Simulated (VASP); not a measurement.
Input of a VASP 6.6.1 run:

File INCAR:

```
  PREC = Accurate
  ENCUT = 520
  EDIFF = 1E-6
  ISMEAR = -1
  SIGMA = 0.05
  LREAL = False
  LASPH = True
  NELM = 100
  ALGO = Normal
  ISIF = 2
  LWAVE = False
  LCHARG = False
  ISPIN = 2
  MAGMOM = 1 1 1 1 1 0 0
  LORBIT = 11
  LMAXMIX = 4
  GGA = MK
  LUSE_VDW = True
  AGGAC = 0.0
  PARAM1 = 0.1234
  PARAM2 = 1.0
  NBANDS = 42
```

The input KPOINTS:

```
Automatic mesh
0
Gamma
  12 12 1
```

File POSCAR:

```
Ni5C2
1.0
    2.4920000000      0.0000000000      0.0000000000
   -1.2460000000      2.1581353062      0.0000000000
    0.0000000000      0.0000000000     23.0860000000
Ni C
5 2
Direct
    0.0000000000      0.0000000000      0.2815559213
    0.3333333333      0.6666666667      0.3696612666
    0.6666666667      0.3333333333      0.4577666118
    0.0000000000      0.0000000000      0.5458719570
    0.3333333333      0.6666666667      0.6339773023
    0.3333333333      0.6666666667      0.7184440787
    0.6666666667      0.3333333333      0.7184440787
```

Potentials or basis: VASP PAW PBE potentials, release 64 (Ni, C).

Launch:

```bash
$ cat potpaw_PBE.64/Ni/POTCAR potpaw_PBE.64/C/POTCAR > POTCAR
$ mpirun -np 1 vasp_std > vasp.out
```

Question: Predict the largest force.

Answer: 1.100 eV/Å.

Question: Estimate the net moment.

Answer: 2.80 μB per cell.

Question: Predict the site moments.

Answer: Ni +0.62, +0.65, +0.60, +0.54, +0.42; C -0.01, +0.03 μB.

Forces in eV/Å, atoms in the order of the input:
```
Ni   0.000  0.000  0.333
Ni   0.000  0.000 -0.103
Ni   0.000  0.000  0.015
Ni   0.000  0.000 -0.086
Ni   0.000  0.000 -1.100
C    0.000  0.000  0.864
C    0.000  0.000  0.078
```

Caveat: the PAW data sets were made with another functional, which shifts forces and pressure a little.

The optB86b-vdW single point behind this (7 atoms in its input) took 15 min of wall time on one MPI rank of Intel Xeon Platinum 8488C (Sapphire Rapids). The host was shared with other jobs, which can slow a run.
